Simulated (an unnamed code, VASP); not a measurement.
**Two plane-wave programs on NbTe2**

```
Nb Te
1.0
     3.84580    0.00000    0.00000
    -1.92290    3.33056    0.00000
     0.00000    0.00000   32.00000
Nb Te
1 2
Direct
  0.00000 0.00000 0.50000
  0.33333 0.66667 0.55864
  0.66667 0.33333 0.44136
```

Change from the starting cell: biaxial strain +0.070, atoms relaxed.

Alike in both runs: task relaxation of the atoms; functional PBE; dispersion D3(BJ); k mesh 15 × 15 × 1; occupations gaussian, width 0.1 eV; no spin polarisation.

```csv
,VASP,unnamed code
version,VASP 6.6.1,unnamed code
potentials or method,"VASP PAW PBE potentials, release 64 (Nb_sv, Te)","scalar-relativistic, plane waves, PAW"
plane-wave cutoff (eV),520,420
valence electrons in the cell,25,45
```

|  | VASP | unnamed code | unnamed code less VASP |
| --- | --- | --- | --- |
| gap on the k mesh at the Fermi level, each at its own relaxed structure (eV) | none | none | - |
| energy change over the relaxation (meV/atom) | -41 | -40 | +0.3 |

A gap of «none» marks a metal or a gap that the smearing closes. The two sets of potentials don't hold the same shells in valence. The unnamed code warned: «stress_scf_threshold_loose».

Spin-orbit coupling is left out, which matters for the levels of Te.
